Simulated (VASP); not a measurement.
# Zr2CO2 in VASP: single point with PBE+D4

Aim: the single point of Zr2CO2 with PBE+D4.

Program: VASP 6.6.1. These are calculated values, not measurements. Logs are shortened: lines on timing, memory, paths and dates and some standing lists are left out, and cuts for length are marked.

**1. The cell of the first run**

The cell holds a slab with vacuum, 5 atoms: a = 3.338 Å, b = 3.338 Å, c = 25.660 Å, α = 90.00°, β = 90.00°, γ = 120.00°.

**2. Single point, PBE+D4**

The input, INCAR:

```
PREC = Accurate ; ENCUT = 520
EDIFF = 1E-6 ; ISMEAR = 0
SIGMA = 0.04 ; LREAL = F
LASPH = T ; NELM = 120
ALGO = Normal ; ISIF = 2
LWAVE = F ; LCHARG = T
LDIPOL = T ; IDIPOL = 3
DIPOL = 0.5 0.5 0.613 ; GGA = PE
IVDW = 13 ; LELF = T
LVHAR = T ; LVACPOTAV = T
NBANDS = 28 ; GGA_COMPAT = F
NELMDL = -8
```

The input, KPOINTS:

```
Automatic mesh
0
Gamma
  12 12 1
```

The input, POSCAR:

```
Zr2CO2
1.0
    3.3384559829      0.0000000000      0.0000000000
   -1.6692279915      2.8911876906      0.0000000000
    0.0000000000      0.0000000000     25.6600000000
O Zr C
2 2 1
Direct
    0.3333333333      0.6666666667      0.5240651176
    0.0000000000      0.0000000000      0.7016350761
    0.0000000000      0.0000000000      0.5582978844
    0.3333333333      0.6666666667      0.6667055546
    0.6666666667      0.3333333333      0.6126342635
```

Potentials or basis: VASP PAW PBE potentials, release 64 (O, Zr_sv, C).

Command:

```bash
cat potpaw_PBE.64/O/POTCAR potpaw_PBE.64/Zr_sv/POTCAR potpaw_PBE.64/C/POTCAR > POTCAR
mpirun -np 1 vasp_std > vasp.out
```

OUTCAR:

```text
PREC = Accurate
   ENCUT = 520
   EDIFF = 1E-6
   ISMEAR = 0
   LREAL = F
   LASPH = T
   NELM = 120
   ISIF = 2
   GGA = PE
   IVDW = 13
   NELMDL = -8

 ion  position               nearest neighbor table
   1  0.333  0.667  0.524-   3 2.12   3 2.12   3 2.12
   2  0.000  0.000  0.702-   4 2.13   4 2.13   4 2.13
   3  0.000  0.000  0.558-   1 2.12   1 2.12   1 2.12   5 2.38   5 2.38   5 2.38   4 3.38   4 3.38
                             4 3.38
   4  0.333  0.667  0.667-   2 2.13   2 2.13   2 2.13   5 2.37   5 2.37   5 2.37   3 3.38   3 3.38
                             3 3.38
   5  0.667  0.333  0.613-   4 2.37   4 2.37   4 2.37   3 2.38   3 2.38   3 2.38

  LATTYP: Found a hexagonal cell.
 ALAT       =     3.3384559829
 C/A-ratio  =     7.6861879059

  Lattice vectors:

 A1 = (   3.3384559829,   0.0000000000,   0.0000000000)
 A2 = (  -1.6692279915,   2.8911876906,   0.0000000000)
 A3 = (   0.0000000000,   0.0000000000,  25.6600000000)

Analysis of symmetry for initial positions (statically):
=====================================================================
 Subroutine PRICEL returns:
 Original cell was already a primitive cell.

 Routine SETGRP: Setting up the symmetry group for a
 hexagonal supercell.

 Subroutine GETGRP returns: Found  6 space group operations
 (whereof  6 operations were pure point group operations)
 out of a pool of 24 trial point group operations.

The static configuration has the point symmetry C_3v.

Analysis of symmetry for dynamics (positions and initial velocities):
=====================================================================
 Subroutine PRICEL returns:
 Original cell was already a primitive cell.

 Routine SETGRP: Setting up the symmetry group for a
 hexagonal supercell.

 Subroutine GETGRP returns: Found  6 space group operations
 (whereof  6 operations were pure point group operations)
 out of a pool of 24 trial point group operations.

The dynamic configuration has the point symmetry C_3v.

 Subroutine INISYM returns: Found  6 space group operations
 (whereof  6 operations are pure point group operations),
 and found     1 'primitive' translations

----------------------------------------------------------------------------------------

                                     Primitive cell

  volume of cell :     247.6730

  direct lattice vectors                    reciprocal lattice vectors
     3.338455983  0.000000000  0.000000000     0.299539669  0.172939309  0.000000000
    -1.669227991  2.891187691  0.000000000     0.000000000  0.345878617  0.000000000
     0.000000000  0.000000000 25.660000000     0.000000000  0.000000000  0.038971161

  length of vectors
     3.338455983  3.338455983 25.660000000     0.345878617  0.345878617  0.038971161

  position of ions in fractional coordinates (direct lattice)
     0.333333333  0.666666667  0.524065118
     0.000000000  0.000000000  0.701635076
     0.000000000  0.000000000  0.558297884
     0.333333333  0.666666667  0.666705555
     0.666666667  0.333333333  0.612634263

  ion indices of the primitive-cell ions
   primitive index   ion index
                 1           1
                 2           2
                 3           3
                 4           4
                 5           5

----------------------------------------------------------------------------------------

 KPOINTS: Automatic mesh

Automatic generation of k-mesh.
 Grid dimensions read from file:
 generate k-points for:   12   12    1

 Generating k-lattice:

  Cartesian coordinates                     Fractional coordinates (reciprocal lattice)
     0.024961639  0.014411609  0.000000000     0.083333333  0.000000000  0.000000000
     0.000000000  0.028823218  0.000000000     0.000000000  0.083333333  0.000000000
     0.000000000  0.000000000  0.038971161     0.000000000  0.000000000  1.000000000

  Length of vectors
     0.028823218  0.028823218  0.038971161

  Shift w.r.t. Gamma in fractional coordinates (k-lattice)
     0.000000000  0.000000000  0.000000000

 Subroutine IBZKPT returns following result:
 ===========================================

 Found     19 irreducible k-points:

 Following reciprocal coordinates:
            Coordinates               Weight
  0.000000  0.000000  0.000000      1.000000
  0.083333 -0.000000  0.000000      6.000000
  0.166667 -0.000000  0.000000      6.000000
  0.250000 -0.000000  0.000000      6.000000
  0.333333 -0.000000  0.000000      6.000000
  0.416667  0.000000  0.000000      6.000000
[... 11 lines left out ...]
  0.333333  0.250000  0.000000     12.000000
  0.333333  0.333333  0.000000      2.000000
   k-points           NKPTS =     19   k-points in BZ     NKDIM =     19   number of bands    NBANDS=     28
   number of dos      NEDOS =    301   number of ions     NIONS =      5
   total plane-waves  NPLWV = 150528
   dimension x,y,z NGX =    28 NGY =   28 NGZ =  192
   dimension x,y,z NGXF=    56 NGYF=   56 NGZF=  384
   ions per type =               2   2   1
   NGX,Y,Z   is equivalent  to a cutoff of  13.94, 13.94, 12.44 a.u.
   NGXF,Y,Z  is equivalent  to a cutoff of  27.89, 27.89, 24.88 a.u.
 SYSTEM =  unknown system
   PREC   = accura    normal or accurate (medium, high low for compatibility)
   ISTART =      0    job   : 0-new  1-cont  2-samecut
   ICHARG =      2    charge: 1-file 2-atom 10-const
   ISPIN  =      1    spin polarized calculation?
   LNONCOLLINEAR =      F non collinear calculations
   LSORBIT =      F    spin-orbit coupling
   LASPH  =      T    aspherical Exc in radial PAW
   ENCUT  =  520.0 eV  38.22 Ry    6.18 a.u.   6.21  6.21 47.71*2*pi/ulx,y,z
   NELM   =    120;   NELMIN=  2; NELMDL= -8     # of ELM steps
   EDIFF  = 0.1E-05   stopping-criterion for ELM
   LREAL  =      F    real-space projection
   EDIFFG = 0.1E-04   stopping-criterion for IOM
   NSW    =      0    number of steps for IOM
   IBRION =     -1    ionic relax: 0-MD 1-quasi-New 2-CG
   NFREE  =      0    steps in history (QN), initial steepest desc. (CG)
   ISIF   =      2    stress and relaxation
   ISYM   =      2    0-nonsym 1-usesym 2-fastsym
   POTIM  = 0.5000    time-step for ionic-motion
   TEBEG  =    0.0;   TEEND  =   0.0 temperature during run
   PSTRESS=    0.0 pullay stress
   NELECT =      40.0000    total number of electrons
   NUPDOWN=      -1.0000    fix difference up-down
   EMIN   =  10.00;   EMAX   =-10.00  energy-range for DOS
   EFERMI =   0.00;   METHOD = LEGACY
   ISMEAR =     0;   SIGMA  =   0.04  broadening in eV -4-tet -1-fermi 0-gaus
   EFERMI_NEDOS =   21; number of points for ismear=-14 and -15
   IALGO  =     38    algorithm
   IMIX   =      4    mixing-type and parameters
     AMIX     =   0.40;   BMIX     =  1.00
     AMIX_MAG =   1.60;   BMIX_MAG =  1.00
  volume/ion in A,a.u.               =      49.53       334.28
  Fermi-wavevector in a.u.,A,eV,Ry     =   0.891529  1.684745 10.814228  0.794823
  Thomas-Fermi vector in A             =   2.013360
   LORBIT       =      0    0 simple, 1 ext, 2 COOP (PROOUT), +10 PAW based schemes
   GGA     = PE    functional components
   LHFCALC =     F    Hartree Fock is set to
   AEXX    =    0.0000 exact exchange contribution
   IVDW    =    13    specifies the selected vdW correction
   LEPSILON=     F    determine dielectric tensor
   LRPA    =     F    only Hartree local field effects (RPA)
 non-spin polarized calculation
 Gauss-broadening in eV      SIGMA  =   0.04
  energy-cutoff  :      520.00
  volume of cell :      247.67
 maximum number of plane-waves:      6692
 NGX is ok and might be reduce to    28
   NGX = 13   NGY = 13   NGZ = 95

 dipolmoment           0.000000      0.000000     -0.000000 electrons x Angstroem

 number of electron      40.0000004 magnetization

 dipolmoment           0.000000      0.000000      0.008562 electrons x Angstroem

 Free energy of the ion-electron system (eV)
  ---------------------------------------------------
  ext. energy  EPLUGINS =         0.00000000
  ---------------------------------------------------
  free energy    TOTEN  =       -47.33887551 eV

  energy without entropy =      -47.33887551  energy(sigma->0) =      -47.33887551

 E-fermi :  -1.5258     XC(G=0):  -3.3995

 val. band max:       -1.7709714221   @ k =   0.0000   0.0000   0.0000
 cond. band min:      -0.7088558778   @ k =   0.5000  -0.0000   0.0000
 fundamental gap:      1.0621155443
 Fermi energy:        -1.5257941262

 k-point     1 :       0.0000    0.0000    0.0000
  band No.  band energies     occupation
      1     -50.6467      2.00000
      2     -50.5958      2.00000
      3     -28.9897      2.00000
      4     -28.6589      2.00000
      5     -28.4176      2.00000
      6     -28.4176      2.00000
[... 20 lines left out ...]
     27       2.3954      0.00000
     28       3.1438      0.00000

 k-point     2 :       0.0833   -0.0000    0.0000
  band No.  band energies     occupation
      1     -50.6416      2.00000
      2     -50.5915      2.00000
      3     -28.9733      2.00000
      4     -28.6718      2.00000
      5     -28.4630      2.00000
      6     -28.4295      2.00000
[... 20 lines left out ...]
     27       2.5282      0.00000
     28       3.1162      0.00000

 k-point     3 :       0.1667   -0.0000    0.0000
  band No.  band energies     occupation
      1     -50.6275      2.00000
      2     -50.5800      2.00000
      3     -28.9274      2.00000
      4     -28.7462      2.00000
      5     -28.6027      2.00000
      6     -28.5105      2.00000
[... 20 lines left out ...]
     27       2.9596      0.00000
     28       3.0748      0.00000

 k-point     4 :       0.2500   -0.0000    0.0000
  band No.  band energies     occupation
      1     -50.6081      2.00000
      2     -50.5642      2.00000
      3     -28.9161      2.00000
      4     -28.8575      2.00000
      5     -28.8048      2.00000
      6     -28.5368      2.00000
[... 20 lines left out ...]
     27       3.2457      0.00000
     28       3.5790      0.00000

 k-point     5 :       0.3333   -0.0000    0.0000
  band No.  band energies     occupation
      1     -50.5884      2.00000
      2     -50.5486      2.00000
      3     -29.0982      2.00000
      4     -28.9984      2.00000
      5     -28.7844      2.00000
      6     -28.5455      2.00000
[... 20 lines left out ...]
     27       3.8794      0.00000
     28       3.9057      0.00000

 k-point     6 :       0.4167    0.0000    0.0000
  band No.  band energies     occupation
      1     -50.5737      2.00000
      2     -50.5372      2.00000
      3     -29.2332      2.00000
      4     -29.1331      2.00000
      5     -28.7212      2.00000
      6     -28.5753      2.00000
[... 308 lines left out ...]
      5     -28.7199      2.00000
      6     -28.6695      2.00000
[... 20 lines left out ...]
     27       3.9093      0.00000
     28       4.9697      0.00000

 k-point    17 :       0.2500    0.2500    0.0000
  band No.  band energies     occupation
      1     -50.5684      2.00000
      2     -50.5331      2.00000
      3     -29.1323      2.00000
      4     -29.0780      2.00000
      5     -28.7372      2.00000
      6     -28.6945      2.00000
[... 20 lines left out ...]
     27       3.8399      0.00000
     28       5.0302      0.00000

 k-point    18 :       0.3333    0.2500    0.0000
  band No.  band energies     occupation
      1     -50.5610      2.00000
      2     -50.5275      2.00000
      3     -29.1526      2.00000
      4     -29.0921      2.00000
      5     -28.8153      2.00000
      6     -28.7101      2.00000
[... 20 lines left out ...]
     27       4.0544      0.00000
     28       4.9393      0.00000

 k-point    19 :       0.3333    0.3333    0.0000
  band No.  band energies     occupation
      1     -50.5583      2.00000
      2     -50.5254      2.00000
      3     -29.1222      2.00000
      4     -29.0708      2.00000
      5     -28.8830      2.00000
      6     -28.7599      2.00000
[... 20 lines left out ...]
     27       4.4736      0.00000
     28       4.5095      0.00000

------------------------ aborting loop because EDIFF is reached ----------------------------------------

 vacuum level on the upper side and lower side of the slab       (xc-potential included)        -0.059        -0.179

  DFT-D4 for vdW energy calculation

  Edisp (eV):   -0.77816

  FORCE on cell =-STRESS in cart. coord.  units (eV):
  Direction    XX          YY          ZZ          XY          YZ          ZX
  --------------------------------------------------------------------------------------
  -------------------------------------------------------------------------------------
  Total      -2.35199    -2.35199     0.10569     0.00000     0.00000     0.00000
  in kB     -15.21484   -15.21484     0.68369     0.00000     0.00000     0.00000
  external pressure =       -9.92 kB  Pullay stress =        0.00 kB

 VOLUME and BASIS-vectors are now :
 -----------------------------------------------------------------------------
  energy-cutoff  :      520.00
  volume of cell :      247.67
      direct lattice vectors                 reciprocal lattice vectors
     3.338455983  0.000000000  0.000000000     0.299539669  0.172939309  0.000000000
    -1.669227991  2.891187691  0.000000000     0.000000000  0.345878617  0.000000000
     0.000000000  0.000000000 25.660000000     0.000000000  0.000000000  0.038971161

 POSITION                                       TOTAL-FORCE (eV/Angst)
 -----------------------------------------------------------------------------------
     -0.00000      1.92746     13.44751        -0.000000      0.000000     -0.242880
      0.00000      0.00000     18.00396         0.000000     -0.000000      0.024001
      0.00000      0.00000     14.32592        -0.000000      0.000000      0.288574
     -0.00000      1.92746     17.10766        -0.000000      0.000000     -0.027636
      1.66923      0.96373     15.72020         0.000000     -0.000000     -0.042060
 -----------------------------------------------------------------------------------
    total drift:                               -0.000000     -0.000000      0.000720

  FREE ENERGIE OF THE ION-ELECTRON SYSTEM (eV)
  ---------------------------------------------------
  free  energy   TOTEN  =       -48.1170323414 eV

  energy  without entropy=      -48.1170323414  energy(sigma->0) =      -48.11703234

 vacuum level on the upper side and lower side of the slab         3.484         3.323
```

It took 6.8 min on 1 thread of AMD EPYC 7R43 (Zen 3), shared host; peak memory 0.4 GiB.

Results:

```
Free energy                            : -48.1170 eV
Largest force                          : 0.289 eV/Å
Band gap on the k mesh                 : 1.06 eV (least direct gap 1.76 eV)
Dispersion energy per atom             : -0.156 eV
Ionisation potential of the upper face : 5.26 eV
```

Forces on the atoms (eV/Å):
```
O    0.000  0.000 -0.243
O    0.000  0.000  0.024
Zr   0.000  0.000  0.289
Zr   0.000  0.000 -0.028
C    0.000  0.000 -0.042
```
